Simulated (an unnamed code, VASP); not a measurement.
# SnTeSe: VASP beside the unnamed code, part 2 of 2

Wanted: the spread between two codes on one cell, functional and k mesh. The cell is taken from a series of runs on this material, whose earlier steps may have relaxed, scaled, displaced or heated it; both programs get it as it stands.

VASP 6.6.1 and the unnamed code.

So far: The structure; the unnamed code: zone-centre phonons, PBE.

## (3) VASP: zone-centre phonons, PBE

Level of this step: PBE; plane waves and PAW (Sn_d, Se, Te) (VASP).

The same cell, functional, mesh and smearing now go to VASP, with its own data sets.

Lines of VASP's logs that name or quote its potential files are left out.

The input, INCAR:

```
SYSTEM = SnTeSe
PREC = Accurate
ENCUT = 500
EDIFF = 1E-08
NELM = 120
ISMEAR = 1
SIGMA = 0.2
LREAL = .FALSE.
ALGO = Normal
GGA = PE
NBANDS = 19
LORBIT = 11
LWAVE = .FALSE.
LCHARG = .FALSE.
ISIF = 2
IBRION = 8
LASPH = .TRUE.
GGA_COMPAT = .FALSE.
NELMDL = -8
KPAR = 2
```

The input, POSCAR:

```
SnTeSe
1.0
    4.1922428927      0.0000000000      0.0000000000
   -2.0961214463      3.4577036608      0.0000000000
    0.0000000000      0.0000000000     30.0000000000
Sn Se Te
1 1 1
Direct
    0.0020708196      0.0041416392      0.3350707584
    0.3349971362      0.6699942723      0.3862553921
    0.6629320444      0.3258640887      0.2753405160
```

The input, KPOINTS:

```
Automatic mesh
0
Gamma
12 12 1
0 0 0
```

Potentials, in the order of the species: Sn_d, Se and Te (PBE family, release 64).

Run with:

```
> mpirun -np 2 vasp_std
```

Numbers of over 12 decimals in the logs are rounded to 6 here.

Log:

```text
[banner, memory and clock lines left out]
running    2 mpi-ranks, on    1 nodes
 distrk:  each k-point on    1 cores,    2 groups
 distr:  one band on    1 cores,    1 groups

 POSCAR found type information on POSCAR SnSeTe
 POSCAR found :  3 types and       3 ions
 LDA part: xc-table for (Slater+PW92), standard interpolation
 POSCAR, INCAR and KPOINTS ok, starting setup
 FFT: planning ... GRIDC
 FFT: planning ... GRID_SOFT
 FFT: planning ... GRID
 WAVECAR not read
 entering main loop
       N       E                     dE             d eps       ncg     rms          rms(c)
DAV:   1     0.163112575509E+03    0.16311E+03   -0.97721E+03  1970   0.955E+02
DAV:   2     0.682171720731E+01   -0.15629E+03   -0.15348E+03  2190   0.208E+02
DAV:   3    -0.106354488478E+02   -0.17457E+02   -0.17355E+02  2115   0.796E+01
DAV:   4    -0.111691830471E+02   -0.53373E+00   -0.53295E+00  2325   0.168E+01
DAV:   5    -0.111805994190E+02   -0.11416E-01   -0.11416E-01  2444   0.226E+00
DAV:   6    -0.111807272099E+02   -0.12779E-03   -0.12779E-03  2368   0.217E-01
DAV:   7    -0.111807325288E+02   -0.53189E-05   -0.53188E-05  2476   0.392E-02
DAV:   8    -0.111807326112E+02   -0.82396E-07   -0.82459E-07  2414   0.488E-03    0.542E+00
DAV:   9    -0.109816068394E+02    0.19913E+00   -0.67251E-01  2094   0.641E+00    0.332E+00
DAV:  10    -0.109787593611E+02    0.28475E-02   -0.28799E-01  1778   0.311E+00    0.878E-01
DAV:  11    -0.109736775364E+02    0.50818E-02   -0.54750E-02  2082   0.133E+00    0.313E-01
DAV:  12    -0.109729867010E+02    0.69084E-03   -0.43076E-03  2035   0.513E-01    0.211E-01
DAV:  13    -0.109730673387E+02   -0.80638E-04   -0.16003E-03  1944   0.188E-01    0.740E-02
DAV:  14    -0.109730572960E+02    0.10043E-04   -0.45150E-04  2159   0.106E-01    0.284E-02
[...]
DAV:  24    -0.109732338148E+02   -0.19579E-05   -0.38697E-08  1663   0.551E-04    0.151E-04
DAV:  25    -0.109732341897E+02   -0.37494E-06   -0.33330E-09  1866   0.224E-04    0.121E-04
DAV:  26    -0.109732346208E+02   -0.43104E-06   -0.18099E-09  1622   0.174E-04    0.712E-05
DAV:  27    -0.109732348491E+02   -0.22828E-06   -0.15287E-10  1637   0.104E-04    0.512E-05
DAV:  28    -0.109732349384E+02   -0.89350E-07    0.80888E-10  1673   0.662E-05    0.257E-05
DAV:  29    -0.109732349848E+02   -0.46347E-07    0.10281E-09  1623   0.492E-05    0.693E-06
DAV:  30    -0.109732349976E+02   -0.12838E-07    0.12722E-09  1682   0.267E-05    0.939E-06
DAV:  31    -0.109732350017E+02   -0.40604E-08    0.13195E-09  1399   0.140E-05
   1 F= -.10973235E+02 E0= -.10973473E+02  d E =0.712818E-03
 Linear response reoptimize wavefunctions to high precision
DAV:   1    -0.109732350047E+02   -0.30368E-08    0.13143E-09  1591   0.115E-05
DAV:   2    -0.109732350047E+02    0.12733E-10    0.13273E-09  1186   0.448E-06
DAV:   3    -0.109732350047E+02   -0.16371E-10    0.13278E-09  1123   0.234E-06
 Linear response DOF=           9
 Linear response progress:
  Degree of freedom:   1/  9
       N       E                     dE             d eps       ncg     rms          rms(c)
RMM:   1    -0.210778051468E+00   -0.21078E+00    0.56802E-01  3323   0.122E+01
RMM:   2    -0.216215776914E+00   -0.54377E-02   -0.14579E-02  5101   0.854E-01    0.801E-02
RMM:   3    -0.216095286659E+00    0.12049E-03   -0.12242E-03  5576   0.243E-01    0.421E-02
RMM:   4    -0.215866193858E+00    0.22909E-03   -0.13236E-04  5702   0.799E-02    0.203E-02
RMM:   5    -0.215744427567E+00    0.12177E-03   -0.22904E-05  5561   0.340E-02    0.548E-03
RMM:   6    -0.215745389607E+00   -0.96204E-06   -0.36496E-06  6297   0.129E-02    0.276E-03
RMM:   7    -0.215754188582E+00   -0.87990E-05   -0.39320E-07  5954   0.498E-03    0.263E-04
RMM:   8    -0.215753988281E+00    0.20030E-06   -0.74912E-08  6318   0.203E-03    0.231E-04
RMM:   9    -0.215755572376E+00   -0.15841E-05   -0.20819E-08  6072   0.903E-04    0.463E-05
RMM:  10    -0.215755543886E+00    0.28491E-07    0.11448E-08  6521   0.419E-04    0.170E-05
RMM:  11    -0.215755558751E+00   -0.14865E-07    0.13659E-08  6347   0.202E-04    0.137E-05
RMM:  12    -0.215755528081E+00    0.30670E-07    0.19648E-08  6280   0.106E-04    0.597E-06
[...]
RMM:  16    -0.236374308824E+00    0.38257E-07    0.93617E-09  3443   0.408E-05    0.636E-06
RMM:  17    -0.236374354505E+00   -0.45681E-07    0.29842E-09  3514   0.222E-05    0.246E-06
RMM:  18    -0.236374387830E+00   -0.33325E-07    0.77370E-09  3302   0.218E-05    0.184E-06
RMM:  19    -0.236374385570E+00    0.22600E-08    0.14493E-09  3391   0.929E-06    0.122E-06
 first order change of Fermi-energy   0.12798E+01
 force on displaced ion       1 direction 3 :  -0.000  -0.401 -10.277
 Linear response progress:
  Degree of freedom:   4/  9
       N       E                     dE             d eps       ncg     rms          rms(c)
RMM:   1    -0.814330012278E-01   -0.81433E-01    0.82119E-02  6415   0.133E+00
RMM:   2    -0.804980472816E-01    0.93495E-03   -0.27085E-03  4796   0.257E-01    0.835E-02
RMM:   3    -0.806687414244E-01   -0.17069E-03   -0.18273E-04  5397   0.743E-02    0.436E-02
RMM:   4    -0.809256965455E-01   -0.25696E-03   -0.58847E-05  5475   0.430E-02    0.732E-03
RMM:   5    -0.809441632622E-01   -0.18467E-04   -0.48257E-06  5881   0.131E-02    0.348E-03
[...]
Linear response progress:
  Degree of freedom:   6/  9
       N       E                     dE             d eps       ncg     rms          rms(c)
RMM:   1    -0.110589499837E+00   -0.11059E+00    0.82127E-02  3719   0.138E+00
RMM:   2    -0.109109911051E+00    0.14796E-02   -0.24126E-03  2923   0.237E-01    0.771E-02
RMM:   3    -0.108899437320E+00    0.21047E-03   -0.22557E-04  3174   0.791E-02    0.399E-02
RMM:   4    -0.108860772013E+00    0.38665E-04   -0.54292E-05  3138   0.370E-02    0.242E-02
RMM:   5    -0.108842957438E+00    0.17815E-04   -0.28424E-05  3161   0.284E-02    0.823E-03
RMM:   6    -0.108839609985E+00    0.33475E-05   -0.23044E-06  3324   0.938E-03    0.362E-03
RMM:   7    -0.108838429245E+00    0.11807E-05   -0.42272E-07  3171   0.366E-03    0.834E-04
RMM:   8    -0.108840147206E+00   -0.17180E-05   -0.29883E-08  3078   0.136E-03    0.378E-04
RMM:   9    -0.108841558029E+00   -0.14108E-05   -0.40626E-08  3312   0.817E-04    0.177E-04
RMM:  10    -0.108842540627E+00   -0.98260E-06   -0.39774E-08  3286   0.484E-04    0.882E-05
RMM:  11    -0.108844123391E+00   -0.15828E-05   -0.77436E-08  3198   0.489E-04    0.712E-05
RMM:  12    -0.108844837044E+00   -0.71365E-06   -0.44769E-08  3345   0.277E-04    0.383E-05
RMM:  13    -0.108844917964E+00   -0.80920E-07    0.58468E-09  3375   0.117E-04    0.243E-05
RMM:  14    -0.108844883609E+00    0.34355E-07    0.55382E-08  3273   0.932E-05    0.105E-05
RMM:  15    -0.108844895990E+00   -0.12381E-07   -0.12992E-07  3433   0.426E-05    0.621E-06
RMM:  16    -0.108844922659E+00   -0.26669E-07    0.27215E-08  3325   0.428E-05    0.430E-06
RMM:  17    -0.108844918235E+00    0.44242E-08   -0.97946E-09  3244   0.197E-05    0.195E-06
 first order change of Fermi-energy  -0.23006E+00
 force on displaced ion       2 direction 3 :  -0.000  -0.379  -6.681
 Linear response progress:
  Degree of freedom:   7/  9
       N       E                     dE             d eps       ncg     rms          rms(c)
RMM:   1    -0.448424878009E-01   -0.44842E-01    0.34471E-02  6334   0.889E-01
RMM:   2    -0.445803899764E-01    0.26210E-03   -0.21469E-03  5040   0.233E-01    0.627E-02
RMM:   3    -0.446940847771E-01   -0.11369E-03   -0.14784E-04  5474   0.693E-02    0.429E-02
RMM:   4    -0.448171092653E-01   -0.12302E-03   -0.20973E-05  5584   0.284E-02    0.139E-02
RMM:   5    -0.448720736326E-01   -0.54964E-04   -0.24088E-06  5796   0.106E-02    0.310E-03
RMM:   6    -0.448738167095E-01   -0.17431E-05   -0.37725E-07  5634   0.376E-03    0.515E-04
RMM:   7    -0.448752342711E-01   -0.14176E-05   -0.11481E-07  5842   0.982E-04    0.220E-04
RMM:   8    -0.448760204734E-01   -0.78620E-06   -0.78249E-08  5589   0.365E-04    0.414E-05
RMM:   9    -0.448760636860E-01   -0.43213E-07    0.49159E-08  6278   0.119E-04    0.191E-05
RMM:  10    -0.448760289859E-01    0.34700E-07   -0.36467E-08  5687   0.455E-05    0.678E-06
RMM:  11    -0.448760687205E-01   -0.39735E-07   -0.47382E-08  6314   0.161E-05    0.256E-06
RMM:  12    -0.448760835484E-01   -0.14828E-07    0.17402E-08  5654   0.645E-06    0.643E-07
RMM:  13    -0.448760833153E-01    0.23311E-09    0.19931E-08  4812   0.286E-06    0.336E-07
 first order change of Fermi-energy  -0.15863E-03
 force on displaced ion       3 direction 1 :  -1.950   0.001   0.002
 Linear response progress:
  Degree of freedom:   8/  9
       N       E                     dE             d eps       ncg     rms          rms(c)
RMM:   1    -0.439949704212E-01   -0.43995E-01    0.32389E-02  3678   0.879E-01
RMM:   2    -0.438122503700E-01    0.18272E-03   -0.20545E-03  2920   0.230E-01    0.646E-02
RMM:   3    -0.439291717155E-01   -0.11692E-03   -0.14204E-04  3248   0.686E-02    0.419E-02
RMM:   4    -0.440568550546E-01   -0.12768E-03   -0.23544E-05  3251   0.288E-02    0.132E-02
RMM:   5    -0.441121971060E-01   -0.55342E-04   -0.31447E-06  3318   0.112E-02    0.372E-03
RMM:   6    -0.441112001639E-01    0.99694E-06   -0.36205E-07  3175   0.358E-03    0.212E-03
RMM:   7    -0.441133498702E-01   -0.21497E-05   -0.10472E-07  3227   0.214E-03    0.353E-04
RMM:   8    -0.441149921529E-01   -0.16423E-05    0.75304E-08  3313   0.614E-04    0.181E-04
RMM:   9    -0.441156181777E-01   -0.62602E-06    0.19184E-08  3306   0.294E-04    0.357E-05
RMM:  10    -0.441156082145E-01    0.99632E-08    0.28356E-08  3528   0.989E-05    0.220E-05
 first order change of Fermi-energy  -0.22044E+00
 force on displaced ion       3 direction 2 :  -0.000  -1.841   0.239
 Linear response progress:
  Degree of freedom:   9/  9
       N       E                     dE             d eps       ncg     rms          rms(c)
RMM:   1    -0.742532978260E-01   -0.74253E-01    0.45290E-02  3709   0.977E-01
RMM:   2    -0.737345405086E-01    0.51876E-03   -0.20319E-03  3077   0.218E-01    0.886E-02
RMM:   3    -0.735525764701E-01    0.18196E-03   -0.22516E-04  3180   0.764E-02    0.559E-02
RMM:   4    -0.735706246295E-01   -0.18048E-04   -0.46107E-05  3046   0.324E-02    0.332E-02
RMM:   5    -0.735524518516E-01    0.18173E-04   -0.15296E-05  3156   0.212E-02    0.103E-02
RMM:   6    -0.735519089145E-01    0.54294E-06   -0.12406E-06  3154   0.713E-03    0.689E-03
RMM:   7    -0.735518128563E-01    0.96058E-07   -0.45482E-07  3141   0.400E-03    0.169E-03
RMM:   8    -0.735527904845E-01   -0.97763E-06   -0.25637E-08  3174   0.132E-03    0.595E-04
RMM:   9    -0.735552652991E-01   -0.24748E-05   -0.41286E-08  3267   0.918E-04    0.386E-04
RMM:  10    -0.735562627055E-01   -0.99741E-06    0.44290E-08  3420   0.389E-04    0.247E-04
RMM:  11    -0.735580483876E-01   -0.17857E-05   -0.11227E-07  3299   0.530E-04    0.114E-04
RMM:  12    -0.735581168438E-01   -0.68456E-07   -0.41191E-07  3462   0.156E-04    0.503E-05
RMM:  13    -0.735584322887E-01   -0.31544E-06   -0.14839E-07  3405   0.219E-04    0.272E-05
RMM:  14    -0.735584487648E-01   -0.16476E-07    0.25543E-07  3365   0.786E-05    0.279E-05
RMM:  15    -0.735584367438E-01    0.12021E-07   -0.79383E-08  3316   0.942E-05    0.164E-05
RMM:  16    -0.735584557709E-01   -0.19027E-07    0.16840E-07  3232   0.305E-05    0.108E-05
RMM:  17    -0.735584861852E-01   -0.30414E-07   -0.13721E-08  3282   0.391E-05    0.336E-06
RMM:  18    -0.735584962430E-01   -0.10058E-07    0.38195E-08  3313   0.167E-05    0.196E-06
RMM:  19    -0.735584983595E-01   -0.21165E-08    0.10333E-08  3294   0.144E-05    0.298E-06
 first order change of Fermi-energy  -0.10502E+01
 force on displaced ion       3 direction 3 :   0.000   0.239  -5.322
 Linear response finished
```

Parts of OUTCAR (step 3):

```text
ion  position               nearest neighbor table
   1  0.002  0.004  0.335-   2 2.77   2 2.84   2 2.84   3 2.95   3 2.97   3 2.97
   2  0.335  0.670  0.386-   1 2.77   1 2.84   1 2.84
   3  0.663  0.326  0.275-   1 2.95   1 2.97   1 2.97

  LATTYP: Found a base centered orthorhombic cell.
 ALAT       =     4.1922428927
 B/A-ratio  =     1.6495721977
 C/A-ratio  =     7.1560739127

 Subroutine GETGRP returns: Found  2 space group operations
 (whereof  2 operations were pure point group operations)

The static configuration has the point symmetry C_1h.

 Found     43 irreducible k-points:

   k-points           NKPTS =     43   k-points in BZ     NKDIM =     43   number of bands    NBANDS=     19

   dimension x,y,z NGX =    32 NGY =   30 NGZ =  224
   dimension x,y,z NGXF=    64 NGYF=   60 NGZF=  448

   ENCUT  =  500.0 eV  36.75 Ry    6.06 a.u.   7.64  7.37 54.70*2*pi/ulx,y,z

   NELECT =      26.0000    total number of electrons

 k-points in reciprocal lattice and weights: Automatic mesh
   0.00000000  0.00000000  0.00000000       0.007
   0.08333333 -0.00000000  0.00000000       0.028
   0.16666667 -0.00000000  0.00000000       0.028
   0.25000000 -0.00000000  0.00000000       0.028
   0.33333333 -0.00000000  0.00000000       0.028
   0.41666667 -0.00000000  0.00000000       0.028
   0.50000000 -0.00000000  0.00000000       0.014
   0.00000000  0.08333333  0.00000000       0.014
   0.08333333  0.08333333  0.00000000       0.028
[...]
0.16666667  0.41666667  0.00000000       0.014
   0.00000000  0.50000000  0.00000000       0.007

 average (electrostatic) potential at core
       1-110.4847       2 -61.2147       3 -97.1319

  Total       -1.5993739     -0.7630539      0.0230309     -0.0000000      0.0020552      0.0000000
  in kB       -5.8925752     -2.8113203      0.0848528     -0.0000000      0.0075720      0.0000000
  external PRESSURE =      -2.8730142 kB  Pullay stress =       0.0000000 kB

  energy-cutoff  :      500.00
  volume of cell :      434.87
      direct lattice vectors                 reciprocal lattice vectors
     4.192242893  0.000000000  0.000000000     0.238535797  0.144604642  0.000000000
    -2.096121446  3.457703661  0.000000000     0.000000000  0.289209284  0.000000000
     0.000000000  0.000000000 30.000000000     0.000000000  0.000000000  0.033333333

 POSITION                                       TOTAL-FORCE (eV/Angst)
 -----------------------------------------------------------------------------------
      0.00000      0.01432     10.05212        -0.000000     -0.000171     -0.007636
      0.00000      2.31664     11.58766         0.000000      0.000606      0.014673
      2.09612      1.12674      8.26022        -0.000000     -0.000436     -0.007037
 -----------------------------------------------------------------------------------
    total drift:                               -0.000036      0.000351     -0.000832

 Eigenvectors and eigenvalues of the dynamical matrix
 ----------------------------------------------------

   1 f  =    6.061385 THz    38.084806 2PiTHz  202.186047 cm-1    25.067864 meV
             X         Y         Z           dx          dy          dz
      0.000000  0.014321 10.052123    -0.000000   -0.055442   -0.729956
      0.000000  2.316642 11.587662     0.000000    0.075996    0.649317
      2.096121  1.126741  8.260215    -0.000000   -0.006584    0.191463

   2 f  =    3.945945 THz    24.793104 2PiTHz  131.622558 cm-1    16.319110 meV
             X         Y         Z           dx          dy          dz
      0.000000  0.014321 10.052123    -0.000000   -0.070706    0.315754
      0.000000  2.316642 11.587662     0.000000    0.008432    0.570418
      2.096121  1.126741  8.260215     0.000000    0.061566   -0.752371

   3 f  =    3.551116 THz    22.312320 2PiTHz  118.452483 cm-1    14.686230 meV
             X         Y         Z           dx          dy          dz
      0.000000  0.014321 10.052123    -0.000000   -0.752591    0.038960
      0.000000  2.316642 11.587662     0.000000    0.593800   -0.099095
      2.096121  1.126741  8.260215     0.000000    0.260909    0.039952

   4 f  =    2.922446 THz    18.362271 2PiTHz   97.482310 cm-1    12.086261 meV
             X         Y         Z           dx          dy          dz
      0.000000  0.014321 10.052123     0.759083   -0.000000    0.000000
      0.000000  2.316642 11.587662    -0.593214    0.000000   -0.000000
      2.096121  1.126741  8.260215    -0.268123    0.000000    0.000000

   5 f  =    2.411484 THz    15.151800 2PiTHz   80.438444 cm-1     9.973092 meV
             X         Y         Z           dx          dy          dz
      0.000000  0.014321 10.052123    -0.239177   -0.000000   -0.000000
      0.000000  2.316642 11.587662    -0.637199   -0.000000   -0.000000
      2.096121  1.126741  8.260215     0.732647    0.000000    0.000000

   6 f  =    2.205558 THz    13.857931 2PiTHz   73.569502 cm-1     9.121452 meV
             X         Y         Z           dx          dy          dz
      0.000000  0.014321 10.052123     0.000000   -0.243912   -0.047510
      0.000000  2.316642 11.587662     0.000000   -0.632302   -0.007570
      2.096121  1.126741  8.260215    -0.000000    0.732039    0.050059

   7 f/i=    0.004832 THz     0.030362 2PiTHz    0.161189 cm-1     0.019985 meV
             X         Y         Z           dx          dy          dz
      0.000000  0.014321 10.052123    -0.000000    0.599516   -0.081782
      0.000000  2.316642 11.587662    -0.000000    0.487220   -0.066468
      2.096121  1.126741  8.260215    -0.000000    0.620399   -0.084829

   8 f/i=    0.004891 THz     0.030729 2PiTHz    0.163133 cm-1     0.020226 meV
             X         Y         Z           dx          dy          dz
      0.000000  0.014321 10.052123     0.605464    0.000000   -0.000000
      0.000000  2.316642 11.587662     0.492011    0.000000   -0.000000
      2.096121  1.126741  8.260215     0.625570    0.000000   -0.000000

   9 f/i=    0.007755 THz     0.048726 2PiTHz    0.258677 cm-1     0.032072 meV
             X         Y         Z           dx          dy          dz
      0.000000  0.014321 10.052123     0.000000   -0.081369   -0.597495
      0.000000  2.316642 11.587662     0.000000   -0.066078   -0.488585
      2.096121  1.126741  8.260215     0.000000   -0.085534   -0.621274

 ELASTIC MODULI CONTR FROM IONIC RELAXATION (kBar)
 Direction    XX          YY          ZZ          XY          YZ          ZX
 --------------------------------------------------------------------------------
 XX         -24.1150    -27.9203    -56.4560     -0.0000      1.3382      0.0000
 YY         -27.9203    -53.6357    -70.6543     -0.0000    -10.3105     -0.0000
 ZZ         -56.4560    -70.6543   -136.8632     -0.0000      1.8830      0.0000
 XY          -0.0000     -0.0000     -0.0000     -9.7176     -0.0000     -4.9151
 YZ           1.3382    -10.3105      1.8830     -0.0000    -14.5330     -0.0000
 ZX           0.0000     -0.0000      0.0000     -4.9151     -0.0000    -59.4034
 --------------------------------------------------------------------------------
```

Energies printed during the response cycles are not total energies of the cell.

## (4) Comparison

Known differences besides the potentials themselves: the unnamed code cuts the interaction across the vacuum, VASP repeats the sheet without a dipole correction; the data sets hold 46 valence electrons in the unnamed code (on its PAW soft_1 files) and 26 in VASP; the cutoff is 420 eV in the unnamed code and 500 eV in VASP. Total energies have different zeros and are not compared.

Compared:

```
             quantity  unnamed  VASP  difference
optical mode 1 (cm⁻¹)    73.6   73.6     +0.00 %
optical mode 2 (cm⁻¹)    80.2   80.4     -0.28 %
optical mode 3 (cm⁻¹)    97.4   97.5     -0.06 %
optical mode 4 (cm⁻¹)   118.5  118.5     +0.01 %
optical mode 5 (cm⁻¹)   131.5  131.6     -0.12 %
optical mode 6 (cm⁻¹)   201.7  202.2     -0.26 %
```

Modes are paired by rising frequency, not by their patterns, so a pair may set unlike modes beside each other; they are those without the splitting of longitudinal modes. Where the cell holds vacuum, a pressure given here is an average over it and none of the material.

## (5) Outcome

```yaml
r_m_s_difference_of_the_optical_zone_centre_modes_each_program_s_sorted_by_frequency_zone_centre_phonons_pbe: 0.24 cm⁻¹
```

**Reading.** The r.m.s. difference of the optical zone-centre modes, each program's sorted by frequency is 0.24 cm⁻¹ (zone-centre phonons, PBE). The data sets hold unlike numbers of valence electrons (46 in the unnamed code and 26 in VASP), so part of the differences may come from the potentials. How closely two codes agree says nothing of how well the functional describes the real material.

[Lines on the potential files, build, host, timing and source positions are cut from VASP's logs without a mark.]

[Logs are printed without paths, hosts, clocks, repeated set-up lines and the standing remarks that a program may print on its own settings, such as how far it seeks lower states.]

[Hosts, paths, dates, database ids (printed as entryN), source tags and the programs' standing remarks are cut or masked in the printed files.]

[VASP runs that did not converge can be left out without a line of their own.]
